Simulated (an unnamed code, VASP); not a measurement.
# InP (honeycomb InP bilayer, AB): VASP beside the unnamed code, part 2 of 2

Wanted: the spread between two codes on one cell, functional and k mesh. Of the first pair: The structure shown is the start of the unnamed-code relaxation below; VASP solves that cell, so the two are compared at the walk's first step.

VASP 6.6.1 and the unnamed code.

So far: The starting structure; the unnamed code: relaxation, PBE with D3(BJ); VASP: single point, PBE with D3(BJ), start cell, pair 1.

### Step 3. VASP: single point, PBE with D3(BJ), start cell, pair 1 (continued)

Level of this step: PBE with D3(BJ); plane waves and PAW (P, In_d) (VASP).

Numbers of over 12 decimals in the logs are rounded to 6 here.

From OUTCAR (step 3):

```text
ion  position               nearest neighbor table
   1  0.667  0.333  0.448-   3 2.50   3 2.50   3 2.50
   2  0.000  0.000  0.540-   4 2.50   4 2.50   4 2.50
   3  0.333  0.667  0.460-   1 2.50   1 2.50   1 2.50
   4  0.667  0.333  0.552-   2 2.50   2 2.50   2 2.50

  LATTYP: Found a hexagonal cell.
 ALAT       =     4.2500000000
 C/A-ratio  =     9.2235294118

 Subroutine GETGRP returns: Found  6 space group operations
 (whereof  6 operations were pure point group operations)

The static configuration has the point symmetry C_3v.

 Found     19 irreducible k-points:

   k-points           NKPTS =     19   k-points in BZ     NKDIM =     19   number of bands    NBANDS=     24

   dimension x,y,z NGX =    28 NGY =   28 NGZ =  256
   dimension x,y,z NGXF=    56 NGYF=   56 NGZF=  512

   ENCUT  =  400.0 eV  29.40 Ry    5.42 a.u.   6.93  6.93 63.93*2*pi/ulx,y,z

   NELECT =      36.0000    total number of electrons

 k-points in reciprocal lattice and weights: Automatic mesh
   0.00000000  0.00000000  0.00000000       0.007
   0.08333333  0.00000000  0.00000000       0.042
   0.16666667  0.00000000  0.00000000       0.042
   0.25000000  0.00000000  0.00000000       0.042
   0.33333333  0.00000000  0.00000000       0.042
   0.41666667  0.00000000  0.00000000       0.042
   0.50000000  0.00000000  0.00000000       0.021
   0.08333333  0.08333333  0.00000000       0.042
   0.16666667  0.08333333  0.00000000       0.083
[...]
0.33333333  0.25000000  0.00000000       0.083
   0.33333333  0.33333333  0.00000000       0.014

 dipolmoment           0.000000      0.000000     -0.129946 electrons x Angstroem

 average (electrostatic) potential at core
       1 -90.7872       2 -91.3369       3-103.9669       4-104.4962

 E-fermi :  -2.9387

 k-point     1 :       0.0000    0.0000    0.0000
  band No.  band energies     occupation
    ...
     14      -4.7411      2.00000
     15      -4.0896      2.00000
     16      -4.0896      2.00000
     17      -3.5058      1.99998
     18      -3.5058      1.99998
     19      -2.6326      0.00438
     20      -2.3046      0.00001
     21      -0.2475      0.00000
     22       0.8944      0.00000
     23       0.8944      0.00000
    ...

 k-point     2 :       0.0833    0.0000    0.0000
  band No.  band energies     occupation
    ...
     14      -5.1582      2.00000
     15      -4.3595      2.00000
     16      -4.2101      2.00000
     17      -3.9944      2.00000
     18      -3.6108      2.00000
     19      -2.1863      0.00000
     20      -1.7002      0.00000
     21      -0.2011      0.00000
     22       0.6974      0.00000
     23       1.0208      0.00000
    ...

 k-point     3 :       0.1667    0.0000    0.0000
  band No.  band energies     occupation
    ...
     14      -5.9741      2.00000
     15      -5.1723      2.00000
     16      -4.5011      2.00000
     17      -4.0119      2.00000
     18      -3.8729      2.00000
     19      -1.6391      0.00000
     20      -1.0648      0.00000
     21      -0.1554      0.00000
     22       0.6417      0.00000
     23       1.1905      0.00000
    ...

 Edisp (eV)   -0.77939

  Total      -1.49882    -1.49882    -0.34476    -0.00000     0.00000     0.00000
  in kB      -3.91619    -3.91619    -0.90080    -0.00000     0.00000     0.00000
  external pressure =       -2.91 kB  Pullay stress =        0.00 kB

  energy-cutoff  :      400.00
  volume of cell :      613.19
      direct lattice vectors                 reciprocal lattice vectors
     4.250000000  0.000000000  0.000000000     0.235294118  0.135847121  0.000000000
    -2.125000000  3.680608000  0.000000000     0.000000000  0.271694242  0.000000000
     0.000000000  0.000000000 39.200000000     0.000000000  0.000000000  0.025510204

 POSITION                                       TOTAL-FORCE (eV/Angst)
 -----------------------------------------------------------------------------------
      2.12500      1.22687     17.55000         0.000000     -0.000000      0.059657
      0.00000      0.00000     21.15000         0.000000     -0.000000      0.014036
      0.00000      2.45374     18.05000        -0.000000     -0.000000      0.016556
      2.12500      1.22687     21.65000         0.000000      0.000000     -0.090250
 -----------------------------------------------------------------------------------
    total drift:                                0.000001      0.000052      0.001641

  FREE ENERGIE OF THE ION-ELECTRON SYSTEM (eV)
  ---------------------------------------------------
  free  energy   TOTEN  =       -15.9074039522 eV

  energy  without entropy=      -15.9073760394  energy(sigma->0) =      -15.90739000

 vacuum level on the upper side and lower side of the slab         0.892         2.395

 total charge
# of ion       s       p       d       tot
------------------------------------------
    1        1.050   1.435   0.000   2.485
    2        1.054   1.433   0.000   2.486
    3        0.871   0.659   9.881  11.411
    4        0.876   0.661   9.880  11.417
--------------------------------------------------
tot          3.851   4.187  19.761  27.800

[... 3 further parts left out ...]
```

### Step 4. Side by side

Known differences besides the potentials themselves: the unnamed code cuts the interaction across the vacuum, VASP repeats the sheet with a dipole correction (LDIPOL); the cutoff is 420 eV in the unnamed code and 400 eV in VASP. Total energies have different zeros and are not compared.

Forces (eV/Å; atoms numbered as in POSCAR):

```csv
atom,"unnamed code x, y, z","VASP x, y, z"
P1,"0.000, 0.000, 0.059","0.000, 0.000, 0.060"
P2,"0.000, 0.000, 0.012","0.000, 0.000, 0.014"
In3,"0.000, 0.000, 0.018","0.000, 0.000, 0.017"
In4,"0.000, 0.000, -0.089","0.000, 0.000, -0.090"
```

The forces differ by 0.8 meV/Å r.m.s., which is 2.6 % of the r.m.s. force of 0.032 eV/Å (both taken over all components). Where the cell holds vacuum, a pressure given here is an average over it and none of the material.

### Step 5. The unnamed code: relaxation, PBE with D3(BJ)

This run makes the geometry at which the two programs are then compared.

The structure compared here is the end of the unnamed-code relaxation.

This is the run of step 2 again, met here at its other cell.

### Step 6. VASP: single point, PBE with D3(BJ), relaxed cell, pair 2

The same cell, functional, mesh and smearing now go to VASP, with its own data sets.

INCAR

```
SYSTEM = InP
PREC = Accurate
ENCUT = 400
EDIFF = 1E-06
NELM = 120
ISMEAR = -1
SIGMA = 0.05
LREAL = .FALSE.
ALGO = Normal
GGA = PE
IVDW = 12
NBANDS = 24
LORBIT = 11
LWAVE = .FALSE.
LCHARG = .FALSE.
ISIF = 2
LDIPOL = .TRUE.
IDIPOL = 3
DIPOL = 0.5 0.5 0.5
LVHAR = .TRUE.
LASPH = .TRUE.
GGA_COMPAT = .FALSE.
EFERMI = MIDGAP
NELMDL = -8
```

POSCAR

```
InP
1.0
    4.2069748242      0.0000000000      0.0000000000
   -2.1034874121      3.6433470709      0.0000000000
    0.0000000000      0.0000000000     39.2000000002
P In
2 2
Direct
    0.6666666667      0.3333333333      0.4491918575
    0.0000000000      0.0000000000      0.5376671468
    0.3333333333      0.6666666667      0.4625108971
    0.6666666667      0.3333333333      0.5506300986
```

KPOINTS

```
Automatic mesh
0
Gamma
12 12 1
0 0 0
```

Potentials, in the order of the species: P and In_d (PBE family, release 64).

Command:

```console
$ mpirun -np 1 vasp_std
```

Log:

```text
[... set-up lines as in an earlier step ...]
 entering main loop
       N       E                     dE             d eps       ncg     rms          rms(c)
DAV:   1     0.229145281620E+03    0.22915E+03   -0.12188E+04  1152   0.882E+02
DAV:   2     0.689485288224E+01   -0.22225E+03   -0.21973E+03  1088   0.265E+02
DAV:   3    -0.155939167728E+02   -0.22489E+02   -0.22375E+02  1152   0.105E+02
DAV:   4    -0.163408788082E+02   -0.74696E+00   -0.74545E+00  1208   0.232E+01
[...]
DAV:  26    -0.151120439782E+02   -0.14753E-05   -0.14673E-08   768   0.676E-04    0.239E-04
DAV:  27    -0.151120464002E+02   -0.24220E-05   -0.61100E-08   720   0.902E-04    0.981E-05
DAV:  28    -0.151120469761E+02   -0.57587E-06   -0.68577E-09   792   0.395E-04
   1 F= -.15927994E+02 E0= -.15927991E+02  d E =-.618102E-05
```

From OUTCAR (step 6):

```text
 Edisp (eV)   -0.81595

  Total      -0.07649    -0.07649    -0.03593    -0.00000     0.00000     0.00000
  in kB      -0.20396    -0.20396    -0.09580    -0.00000     0.00000     0.00000
  external pressure =       -0.17 kB  Pullay stress =        0.00 kB

 POSITION                                       TOTAL-FORCE (eV/Angst)
 -----------------------------------------------------------------------------------
      2.10349      1.21445     17.60832        -0.000000      0.000000      0.001782
      0.00000      0.00000     21.07655        -0.000000      0.000000      0.003603
     -0.00000      2.42890     18.13043        -0.000000     -0.000000     -0.002384
      2.10349      1.21445     21.58470         0.000000     -0.000000     -0.003001
 -----------------------------------------------------------------------------------
    total drift:                                0.000001     -0.000001      0.001843

  FREE ENERGIE OF THE ION-ELECTRON SYSTEM (eV)
  ---------------------------------------------------
  free  energy   TOTEN  =       -15.9279937302 eV

  energy  without entropy=      -15.9279875492  energy(sigma->0) =      -15.92799064

[... 1 part as in an earlier step ...]

[... 2 further parts left out ...]
[key lines of the parts left out:]
E-fermi :  -2.8278
```

### Step 7. Comparison

Compared:

```csv
quantity,unnamed code,VASP,difference
gap on the k mesh (eV),0.930,0.943,-0.013
```

The largest component of a force difference here is 3 meV/Å. A gap on the mesh is an upper bound, since the band edges may lie between its points. Where the cell holds vacuum, a pressure given here is an average over it and none of the material.

### Step 8. Outcome

* r.m.s. force difference (single point, PBE with D3(BJ), start cell, pair 1): 0.82 meV/Å
* difference in gap on the k mesh (single point, PBE with D3(BJ), relaxed cell, pair 2): -0.013 eV

**Reading.** The difference in gap on the k mesh is -0.013 eV (single point, PBE with D3(BJ), relaxed cell, pair 2), within the 0.08 eV picked in this series as the mark of a large difference. How closely two codes agree says nothing of how well the functional describes the real material.

[Lines on the potential files, build, host, timing and source positions are cut from VASP's logs without a mark.]

[Logs are printed without paths, hosts, clocks, repeated set-up lines and the standing remarks that a program may print on its own settings, such as how far it seeks lower states.]

[Hosts, paths, dates, database ids (printed as entryN), source tags and the programs' standing remarks are cut or masked in the printed files.]

[VASP runs that did not converge can be left out without a line of their own.]
